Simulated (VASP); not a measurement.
ZnS (zinc blende), at 0.96 of the tabulated volume:

```
ZnS
1.0
    0.00000     2.66844     2.66844
    2.66844     0.00000     2.66844
    2.66844     2.66844     0.00000
Zn S
1 1
Cartesian
  0.00000   0.00000   0.00000
  1.33422   1.33422   1.33422
```

The lowest empty band near Γ, direction [100], from mBJ (TB09) with spin-orbit coupling in VASP (PAW); its two spin partners are averaged. The gap over the points computed is 3.82 eV, and the next band on that side lies 3.60 eV away at the edge.

Numerical set-up: 400 eV cut-off, 10×10×10 Γ-centred mesh, Gaussian smearing of 0.050 eV, potentials Zn S.

```csv
distance from the edge in k (1/Å),distance in energy (meV)
0.018,4.7
0.025,8.9
0.035,17.4
0.050,35.4
0.070,69.1
```

### Question
Fit E(1 + αE) = ħ²k²/2m* (ħ²/2m0 = 3.810 eV Å²) and predict the row at 0.095 1/Å.

### Answer
The rows don't resolve α, so a parabola serves: the electron mass is m* = 0.270 m0, and so 127.4 meV. The run gave 125.7 meV, -1.7 meV from the fit.

Left out are points under 3 meV from the edge, since the levels carry 0.1 meV, and points farther than half the way to the next band.

The compound is ZnS in the zinc blende structure. The cell was not relaxed at this level.
